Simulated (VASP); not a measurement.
# Band-edge properties of AsN

Aim: the gap of AsN, the masses at its band edges and their response to strain. The cell is generated by rule, not measured, and may not be a known phase.

Method: LDA; plane waves and PAW (As, N), in the first sound run; inputs show where later runs differ, in VASP 6.6.1.

The structure was built from a prototype and need not be the compound's stable phase.

## (1) Set-up

The structure is cubic, space group F-43m (No. 216). The conventional cell has a = 4.457 Å, b = 4.457 Å, c = 4.457 Å, α = 90.00°, β = 90.00°, γ = 90.00°. Nearest to As lie 4 N at 1.93 Å. Nearest to N lie 4 As at 1.93 Å. Farther neighbours and most contacts between anions are not listed.

## (2) Relaxation of the atoms

The cell is kept as given; the atoms are relaxed first, so that no residual force shifts the band edges.

INCAR

```
SYSTEM = AsN
PREC = Accurate
ENCUT = 520
EDIFF = 1E-06
NELM = 100
ISMEAR = 0
SIGMA = 0.02
LREAL = .FALSE.
ALGO = Normal
GGA = CA
NBANDS = 11
LORBIT = 11
LWAVE = .FALSE.
LCHARG = .FALSE.
KPAR = 4
IBRION = 2
NSW = 40
ISIF = 2
EDIFFG = -0.005
```

POSCAR

```
AsN
1.0
    0.0000000000      2.2285700000      2.2285700000
    2.2285700000      0.0000000000      2.2285700000
    2.2285700000      2.2285700000      0.0000000000
As N
1 1
Direct
    0.0000000000      0.0000000000      0.0000000000
    0.2500000000      0.2500000000      0.2500000000
```

KPOINTS

```
Automatic mesh
0
Gamma
10 10 10
0 0 0
```

The projector-augmented-wave data sets are As and N (LDA family, release 64).

Command:

```sh
$ mpirun -np 4 vasp_std
```

Log:

```text
[banner, memory and clock lines left out]
running    4 mpi-ranks, on    1 nodes
 distrk:  each k-point on    1 cores,    4 groups
 distr:  one band on    1 cores,    1 groups

 POSCAR found type information on POSCAR AsN
 POSCAR found :  2 types and       2 ions
 LDA part: xc-table for (Slater(with rela. corr.)+CA(PZ))
 , standard interpolation
 POSCAR, INCAR and KPOINTS ok, starting setup
 FFT: planning ... GRIDC
 FFT: planning ... GRID_SOFT
 FFT: planning ... GRID
 WAVECAR not read
 entering main loop
       N       E                     dE             d eps       ncg     rms          rms(c)
DAV:   1     0.220872408369E+02    0.22087E+02   -0.55102E+03  1034   0.839E+02
DAV:   2    -0.119049835349E+02   -0.33992E+02   -0.32819E+02  1297   0.156E+02
DAV:   3    -0.129059696259E+02   -0.10010E+01   -0.99384E+00  1262   0.243E+01
DAV:   4    -0.129088226547E+02   -0.28530E-02   -0.28528E-02  1136   0.155E+00
DAV:   5    -0.129088308286E+02   -0.81739E-05   -0.81733E-05  1208   0.774E-02    0.115E+01
DAV:   6    -0.114954428415E+02    0.14134E+01   -0.12401E+01  1088   0.188E+01    0.529E+00
DAV:   7    -0.114305937749E+02    0.64849E-01   -0.45922E-01  1085   0.454E+00    0.352E+00
DAV:   8    -0.114182762696E+02    0.12318E-01   -0.54235E-02  1106   0.189E+00    0.545E-01
DAV:   9    -0.114158463880E+02    0.24299E-02   -0.93801E-03  1133   0.596E-01    0.110E-01
DAV:  10    -0.114158045767E+02    0.41811E-04   -0.60016E-04  1154   0.174E-01    0.230E-02
DAV:  11    -0.114158042746E+02    0.30209E-06   -0.72267E-06  1186   0.235E-02
   1 F= -.11415804E+02 E0= -.11415575E+02  d E =-.114158E+02
 curvature:   0.00 expect dE= 0.000E+00 dE for cont linesearch  0.000E+00
 trial: gam= 0.00000 g(F)=  0.311E-47 g(S)=  0.000E+00 ort = 0.000E+00 (trialstep = 0.100E+01)
 search vector abs. value=  0.100E-09
 reached required accuracy - stopping structural energy minimisation
```

The job ended after 3.8 s (4 MPI ranks of AMD EPYC 7R43, shared host; peak memory 0.4 GiB; 12 s of CPU time).

Lines that name or quote the potential files are left out of all logs, and their timing lines are given in words.

From OUTCAR (step 2):

```text
ion  position               nearest neighbor table
   1  0.000  0.000  0.000-   2 1.93   2 1.93   2 1.93   2 1.93
   2  0.250  0.250  0.250-   1 1.93   1 1.93   1 1.93   1 1.93

  LATTYP: Found a face centered cubic cell.
 ALAT       =     4.4571400000

 Subroutine GETGRP returns: Found 24 space group operations
 (whereof 24 operations were pure point group operations)

The static configuration has the point symmetry T_d .

 Found     47 irreducible k-points:

   k-points           NKPTS =     47   k-points in BZ     NKDIM =     47   number of bands    NBANDS=     11

   dimension x,y,z NGX =    24 NGY =   24 NGZ =   24
   dimension x,y,z NGXF=    48 NGYF=   48 NGZF=   48

   ENCUT  =  520.0 eV  38.22 Ry    6.18 a.u.   5.86  5.86  5.86*2*pi/ulx,y,z

   NELECT =      10.0000    total number of electrons

 k-points in reciprocal lattice and weights: Automatic mesh
   0.00000000  0.00000000  0.00000000       0.001
   0.10000000  0.00000000  0.00000000       0.008
   0.20000000  0.00000000  0.00000000       0.008
   0.30000000  0.00000000  0.00000000       0.008
   0.40000000  0.00000000  0.00000000       0.008
   0.50000000  0.00000000  0.00000000       0.004
   0.10000000  0.10000000  0.00000000       0.006
   0.20000000  0.10000000  0.00000000       0.024
   0.30000000  0.10000000  0.00000000       0.024
[...]
-0.30000000  0.40000000  0.20000000       0.024
  -0.30000000  0.50000000  0.20000000       0.012

 average (electrostatic) potential at core
       1 -50.3266       2 -61.1505

 E-fermi :   9.5983

 k-point     1 :       0.0000    0.0000    0.0000
  band No.  band energies     occupation
      1     -11.9083      2.00000
      2       4.5383      2.00000
      3       4.5383      2.00000
      4       4.5383      2.00000
      5       5.3677      2.00000
      6      11.8036      0.00000
      7      11.8036      0.00000
      8      11.8036      0.00000
      9      19.2218      0.00000
     10      22.9878      0.00000
    ...

 k-point     2 :       0.1000    0.0000    0.0000
  band No.  band energies     occupation
      1     -11.7350      2.00000
      2       2.8806      2.00000
      3       4.3935      2.00000
      4       4.3935      2.00000
      5       6.5487      2.00000
      6      11.6596      0.00000
      7      12.0231      0.00000
      8      12.0231      0.00000
      9      20.0495      0.00000
     10      21.5126      0.00000
    ...

 k-point     3 :       0.2000    0.0000    0.0000
  band No.  band energies     occupation
      1     -11.2287      2.00000
      2       0.6705      2.00000
      3       4.0551      2.00000
      4       4.0551      2.00000
      5       7.2651      2.00000
      6      11.8538      0.00000
      7      12.4709      0.00000
      8      12.4709      0.00000
      9      20.5242      0.00000
     10      20.6752      0.00000
    ...

  Total        7.3350858      7.3350858      7.3350858      0.0000000      0.0000000     -0.0000000
  in kB      530.8929320    530.8929320    530.8929320      0.0000000      0.0000000     -0.0000000
  external PRESSURE =     530.8929320 kB  Pullay stress =       0.0000000 kB

  energy-cutoff  :      520.00
  volume of cell :       22.14
      direct lattice vectors                 reciprocal lattice vectors
     0.000000000  2.228570000  2.228570000    -0.224359118  0.224359118  0.224359118
     2.228570000  0.000000000  2.228570000     0.224359118 -0.224359118  0.224359118
     2.228570000  2.228570000  0.000000000     0.224359118  0.224359118 -0.224359118

 POSITION                                       TOTAL-FORCE (eV/Angst)
 -----------------------------------------------------------------------------------
      0.00000      0.00000      0.00000         0.000000      0.000000      0.000000
      1.11428      1.11428      1.11428        -0.000000     -0.000000     -0.000000
 -----------------------------------------------------------------------------------
    total drift:                                0.000000      0.000000     -0.000000

  FREE ENERGIE OF THE ION-ELECTRON SYSTEM (eV)
  ---------------------------------------------------
  free  energy   TOTEN  =       -11.4158042746 eV

  energy  without entropy=      -11.4153465381  energy(sigma->0) =      -11.41557541

 reached required accuracy - stopping structural energy minimisation

 total charge
# of ion       s       p       d       tot
------------------------------------------
    1        1.348   1.291   0.211   2.850
    2        1.371   2.360   0.000   3.731
--------------------------------------------------
tot          2.719   3.651   0.211   6.581

[... 3 further parts left out ...]
```

CONTCAR:

```
AsN
   1.00000000000000
     0.0000000000000000    2.2285699999999999    2.2285699999999999
     2.2285699999999999    0.0000000000000000    2.2285699999999999
     2.2285699999999999    2.2285699999999999    0.0000000000000000
  As              N
     1     1
Direct
     0.0000000000000000    0.0000000000000000    0.0000000000000000
     0.2500000000000000    0.2500000000000000    0.2500000000000000
```

The run keeps the 24 symmetry operations of its start, so it cannot find a distortion of lower symmetry.

The forces vanish from the start, and no atom moves.

Numbers from this step:

```
SCF cycles              : 11
electrons               : 10
bands                   : 11
irreducible k-points    : 47
symmetry operations     : 24
free energy (TOTEN)     : -11.42 eV
energy at zero smearing : -11.42 eV
Fermi energy            : 9.598 eV
pressure                : 53.09 GPa
metallic                : yes
```

## (3) Bands on a dense mesh

A dense even mesh and a path are solved together, since either alone can miss a band edge.

Edit INCAR of step 2 so:

```diff
@@ -10,3 +10,3 @@
 GGA = CA
-NBANDS = 11
+NBANDS = 17
 LORBIT = 11
@@ -15,5 +15,2 @@
 KPAR = 4
-IBRION = 2
-NSW = 40
 ISIF = 2
-EDIFFG = -0.005
```

POSCAR is that of step 2.

KPOINTS

```
Automatic mesh
0
Gamma
16 16 16
0 0 0
```

KPOINTS_OPT

```
Line mode
24
Line-mode
Reciprocal
  0.00000000   0.00000000   0.00000000 GAMMA
  0.50000000   0.00000000   0.50000000 X

  0.50000000   0.00000000   0.50000000 X
  0.50000000   0.25000000   0.75000000 W

  0.50000000   0.25000000   0.75000000 W
  0.37500000   0.37500000   0.75000000 K

  0.37500000   0.37500000   0.75000000 K
  0.00000000   0.00000000   0.00000000 GAMMA

  0.00000000   0.00000000   0.00000000 GAMMA
  0.50000000   0.50000000   0.50000000 L

  0.50000000   0.50000000   0.50000000 L
  0.62500000   0.25000000   0.62500000 U

  0.62500000   0.25000000   0.62500000 U
  0.50000000   0.25000000   0.75000000 W

  0.50000000   0.25000000   0.75000000 W
  0.50000000   0.50000000   0.50000000 L

  0.50000000   0.50000000   0.50000000 L
  0.37500000   0.37500000   0.75000000 K

  0.62500000   0.25000000   0.62500000 U
  0.50000000   0.00000000   0.50000000 X
```

Command:

```sh
$ mpirun -np 4 vasp_std
```

Log:

```text
[... set-up lines as in an earlier step ...]
 entering main loop
       N       E                     dE             d eps       ncg     rms          rms(c)
DAV:   1     0.219785068406E+02    0.21979E+02   -0.49923E+03  4938   0.537E+02
DAV:   2    -0.120175488701E+02   -0.33996E+02   -0.32473E+02  6694   0.124E+02
DAV:   3    -0.128990701228E+02   -0.88152E+00   -0.87620E+00  5673   0.160E+01
DAV:   4    -0.129006165975E+02   -0.15465E-02   -0.15464E-02  6282   0.829E-01
DAV:   5    -0.129006190809E+02   -0.24834E-05   -0.24841E-05  5741   0.306E-02    0.115E+01
DAV:   6    -0.114939283602E+02    0.14067E+01   -0.11015E+01  5215   0.122E+01    0.521E+00
DAV:   7    -0.114315108839E+02    0.62417E-01   -0.39380E-01  5188   0.286E+00    0.356E+00
DAV:   8    -0.114192926062E+02    0.12218E-01   -0.48563E-02  5849   0.127E+00    0.693E-01
DAV:   9    -0.114163625506E+02    0.29301E-02   -0.10146E-02  5289   0.436E-01    0.109E-01
DAV:  10    -0.114163462582E+02    0.16292E-04   -0.45244E-04  6438   0.118E-01    0.373E-02
DAV:  11    -0.114163444571E+02    0.18011E-05   -0.84403E-06  5536   0.163E-02    0.450E-03
DAV:  12    -0.114163444125E+02    0.44634E-07   -0.16088E-07  2970   0.223E-03
   1 F= -.11416344E+02 E0= -.11416215E+02  d E =-.259570E-03
 Start KPOINTS_OPT (optional k-point list driver)
k-point batch [1-145\240]
       N       E                     dE             ncg
DAV:   1     0.523312508321E+04   -0.43387E+05     4946
DAV:   2     0.481781242548E+03   -0.47513E+04     6450
DAV:   3     0.353448200043E+03   -0.12833E+03     5771
DAV:   4     0.353242103787E+03   -0.20610E+00     6394
DAV:   5     0.353241856021E+03   -0.24777E-03     5866
DAV:   6     0.353241855564E+03   -0.45671E-06     5120
k-point batch [146-240\240]
       N       E                     dE             ncg
DAV:   1     0.179374648570E+05   -0.39545E+05     3262
DAV:   2     0.149233336471E+05   -0.30141E+04     4259
DAV:   3     0.148482888173E+05   -0.75045E+02     3946
DAV:   4     0.148481656768E+05   -0.12314E+00     4147
DAV:   5     0.148481655008E+05   -0.17598E-03     4086
DAV:   6     0.148481655004E+05   -0.36313E-06     3384
```

The job ended after 22 s (4 MPI ranks; peak memory 0.65 GiB; 85 s of CPU time).

Parts of OUTCAR (step 3):

```text
The static configuration has the point symmetry T_d .

 Found    145 irreducible k-points:

   k-points           NKPTS =    145   k-points in BZ     NKDIM =    145   number of bands    NBANDS=     17

   NELECT =      10.0000    total number of electrons

 E-fermi :   9.6936

 k-point     1 :       0.0000    0.0000    0.0000
  band No.  band energies     occupation
      1     -11.9031      2.00000
      2       4.5468      2.00000
      3       4.5468      2.00000
      4       4.5468      2.00000
      5       5.3742      2.00000
      6      11.8058      0.00000
      7      11.8058      0.00000
      8      11.8058      0.00000
      9      19.2225      0.00000
     10      22.9894      0.00000
    ...

 k-point     2 :       0.0625    0.0000    0.0000
  band No.  band energies     occupation
      1     -11.8351      2.00000
      2       3.6593      2.00000
      3       4.4878      2.00000
      4       4.4878      2.00000
      5       6.0781      2.00000
      6      11.7294      0.00000
      7      11.8965      0.00000
      8      11.8965      0.00000
      9      19.5833      0.00000
     10      22.0609      0.00000
    ...

  Total        7.4214839      7.4214839      7.4214839      0.0000000      0.0000000     -0.0000000
  in kB      537.1461835    537.1461835    537.1461835      0.0000000      0.0000000     -0.0000000
  external PRESSURE =     537.1461835 kB  Pullay stress =       0.0000000 kB

 POSITION                                       TOTAL-FORCE (eV/Angst)
 -----------------------------------------------------------------------------------
      0.00000      0.00000      0.00000         0.000000      0.000000      0.000000
      1.11428      1.11428      1.11428        -0.000000     -0.000000     -0.000000
 -----------------------------------------------------------------------------------
    total drift:                               -0.000000     -0.000000     -0.000000

  FREE ENERGIE OF THE ION-ELECTRON SYSTEM (eV)
  ---------------------------------------------------
  free  energy   TOTEN  =       -11.4163444125 eV

  energy  without entropy=      -11.4160848426  energy(sigma->0) =      -11.41621463

 total charge
# of ion       s       p       d       tot
------------------------------------------
    1        1.349   1.291   0.211   2.851
    2        1.374   2.358   0.000   3.732
--------------------------------------------------
tot          2.723   3.649   0.211   6.583

[... 6 parts as in an earlier step ...]

[... 6 further parts left out ...]
```

This step gave:

```yaml
scf_cycles: 12
bands: 17
irreducible_k_points: 145
fermi_energy: 9.694 eV
pressure: 53.71 GPa
```

The electronic bands at the labelled points (eV, zero at the Fermi level; # counts the bands kept):

```
          point      #1     #2     #3     #4     #5    #6    #7     #8
              Γ   -5.15  -5.15  -5.15  -4.32   2.11  2.11  2.11   9.53
0.52 of the way  -10.20  -7.06  -7.06  -1.01  -0.53  4.93  4.93   6.52
              X  -13.90  -8.21  -8.21  -2.61  -0.91  7.22  7.34   7.34
0.48 of the way  -13.77  -8.74  -8.74  -1.28   0.10  5.85  6.90   7.41
              W  -13.60  -9.29  -9.24   1.06   1.39  3.33  6.33   7.50
0.52 of the way  -13.60  -9.71  -8.31  -0.34   1.44  4.40  6.75   7.12
              K  -13.61  -9.85  -7.67  -1.32   1.44  5.72  6.09   7.18
0.52 of the way  -10.43  -7.69  -5.76  -1.07   1.83  3.13  3.36   9.55
              Γ   -5.15  -5.15  -5.15  -4.32   2.11  2.11  2.11   9.53
0.52 of the way  -10.36  -5.86  -5.86  -2.37   2.62  2.99  2.99  10.44
              L  -13.74  -6.33  -6.33  -2.67   3.07  3.07  4.07  10.17
0.48 of the way  -13.51  -8.49  -6.85  -0.99   1.90  4.21  4.44   9.72
              U  -13.61  -9.85  -7.67  -1.32   1.44  5.72  6.09   7.18
0.48 of the way  -13.60  -9.71  -8.31  -0.34   1.44  4.40  6.75   7.12
              W  -13.60  -9.29  -9.24   1.06   1.39  3.33  6.33   7.50
0.52 of the way  -13.46  -8.79  -7.19  -0.45   1.63  3.80  5.16   9.19
              L  -13.74  -6.33  -6.33  -2.67   3.07  3.07  4.07  10.17
0.48 of the way  -13.51  -8.49  -6.85  -0.99   1.90  4.21  4.44   9.72
              K  -13.61  -9.85  -7.67  -1.32   1.44  5.72  6.09   7.18
      jump to U  -13.61  -9.85  -7.67  -1.32   1.44  5.72  6.09   7.18
0.52 of the way  -13.83  -8.88  -8.08  -2.06  -0.26  6.89  7.01   7.08
              X  -13.90  -8.21  -8.21  -2.61  -0.91  7.22  7.34   7.34
```

Of the projections kept (As, N), the largest for each band there; the rest of the weight can lie on other orbitals:

```
point       #1      #2      #3       #4       #5       #6       #7       #8
    Γ   N 0.80  N 0.80  N 0.80   N 0.60  As 0.95  As 0.95  As 0.95  As 0.99
    X  As 0.77  N 0.60  N 0.60  As 0.75  As 0.58   N 0.84  As 0.52  As 0.52
    W  As 0.78  N 0.60  N 0.51   N 0.67   N 0.67  As 0.76  As 0.72  As 0.55
    K  As 0.75  N 0.54  N 0.63  As 0.66   N 0.67   N 0.52  As 0.59  As 0.62
    Γ   N 0.80  N 0.80  N 0.80   N 0.60  As 0.95  As 0.95  As 0.95  As 0.99
    L  As 0.64  N 0.70  N 0.70  As 0.60  As 0.84  As 0.84   N 0.80  As 0.56
```

The electronic bands as a text plot (rows in eV, shown from -8.0 to 6.4 only):

```
    6.1 |     *    *     *                     *  * *        **
    5.5 |               ***                   **            **
    4.9 |    *      *     *                  ** *    *     **
    4.3 |              *   *             ****         ******
    3.7 |   *        **    ** *         *  *     *  ***   *
    3.1 |  *                 ****     *****       **   ***
    2.5 | *                **  *** ****    *           * *
    1.9 |*               **  *********      ***      **   ****
    1.3 | *          ****                      ******
    0.7 |  *        ***                          * *          *
    0.1 |   *      *   *                            *
   -0.5 |    ***  * *     ***                   *    *         *
   -1.1 |   **  **      **   **             ****      *    ***  *
   -1.7 |  *  *    *                       *              *   *
   -2.3 |      ****            *     **** *            * *     **
   -2.9 | *                     *   *    *              *
   -3.5 |                        * *
   -4.1 |*                        *
   -4.7 |
   -5.3 |**                    ******
   -5.9 |  *                 ** ** * ***
   -6.5 | * *              **  *        ****          *****
   -7.1 |    *            *   * *           **       * *   **
   -7.7 |  *  **        **          *      *  **    *     *  **
         Γ       X    W  K        Γ      L     U  W     L   K|U X
```

At 53.7 GPa the cell is away from the equilibrium volume of this level: left free, it would expand.

(Part 1 of 3 ends here.)

[Lines on the potential files, build, host, timing and source positions are cut from VASP's logs without a mark.]

[Logs are printed without paths, hosts, clocks, repeated set-up lines and the standing remarks that a program may print on its own settings, such as how far it seeks lower states.]

[Hosts, paths, dates, database ids (printed as entryN), source tags and the programs' standing remarks are cut or masked in the printed files.]

[In band tables of VASP the shares of atoms and orbitals are scaled to a sum of 1 inside the atoms' spheres.]
